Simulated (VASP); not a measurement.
VASP runs on V (a trial cell in the beta-Sn structure, space group I4_1/amd) share one base input (PBE GGA, plane waves, VASP's PBE PAW potentials (set 64)) and change the settings named in each case.

### INCAR
```
SYSTEM = V
PREC = Accurate
ENCUT = 400
EDIFF = 1E-6
NELM = 100
ALGO = Normal
LREAL = .FALSE.
LASPH = .TRUE.
ISMEAR = 1
SIGMA = 0.1
GGA = PE
LMAXMIX = 4
ISPIN = 2
MAGMOM = 2.0 2.0
LORBIT = 10
LWAVE = .FALSE.
LCHARG = .FALSE.
ISIF = 2
```

**KPOINTS**
```
Automatic mesh
0
Gamma
14 14 14
0 0 0
```

### POSCAR
```
V
4.7328060
 -0.5000000000   0.5000000000   0.2728060267
  0.5000000000  -0.5000000000   0.2728060267
  0.5000000000   0.5000000000  -0.2728060267
V
2
Cart
  0.0000000000   0.5000000000   0.1364030133
  0.0000000000   0.0000000000   0.0000000000
```

POTCAR, in this order: V_sv (PBE.64 set). Program: vasp_std.

```json
[
 {"change": "base run", "pressure (GPa)": "-5.96", "moment (μB)": "0.00", "electronic steps": "13"},
 {"change": "EDIFF = 1E-2", "pressure (GPa)": "-5.44", "moment (μB)": "-0.07", "electronic steps": "9"},
 {"change": "EDIFF = 1E-3", "pressure (GPa)": "-6.24", "moment (μB)": "0.00", "electronic steps": "11"},
 {"change": "EDIFF = 1E-4", "pressure (GPa)": "-5.90", "moment (μB)": "0.00", "electronic steps": "12"},
 {"change": "EDIFF = 1E-5", "pressure (GPa)": "-5.98", "moment (μB)": "0.00", "electronic steps": "13"},
 {"change": "EDIFF = 1E-8", "pressure (GPa)": "-5.89", "moment (μB)": "0.00", "electronic steps": "16"}
]
```

At EDIFF = 1E-2 the run stops before the density has settled. Its small moment is a leftover of the magnetic start, not a property of the cell, and its pressure is off too. From EDIFF = 1E-3 on, the moment is 0.00 μB.

Left out are runs that ran out of time, are held back, or changed the cell or the kind of run, fixed moments of cells without a moment, rows past the twelfth, gaps on odd meshes, pressures of charged cells and columns that move by less than the noise.

The structure was generated: V was put into the beta-Sn type (I4_1/amd), which need not be its known phase. The cell was not relaxed at this level.
